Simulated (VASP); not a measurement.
Given:

```
CELL_PARAMETERS angstrom
      0.00000     3.40749     3.40749
      3.40749     0.00000     3.40749
      3.40749     3.40749     0.00000
ATOMIC_POSITIONS crystal
  Li 0.00000 0.00000 0.00000
  Li 0.25000 0.25000 0.25000
  In 0.50000 0.50000 0.50000
  In 0.75000 0.75000 0.75000
```

All values below come from PBE GGA, VASP's PBE PAW potentials (set 64) (plane waves; VASP). Settings: 520 eV cut-off, 6×6×6 Γ-centred mesh, first-order Methfessel-Paxton smearing of 0.10 eV, potentials Li_sv In_d.

Estimate the energy per atom (σ→0).

```
Item                                    Value
---------------------  ----------------------
energy per atom (σ→0)  -239.7 kJ/mol of atoms
```

Only differences to runs with the same potentials and settings are physical.

The structure comes from a computed database's LiIn entry (Fd-3m); how it stands against other phases isn't given here. The cell was not relaxed at this level.
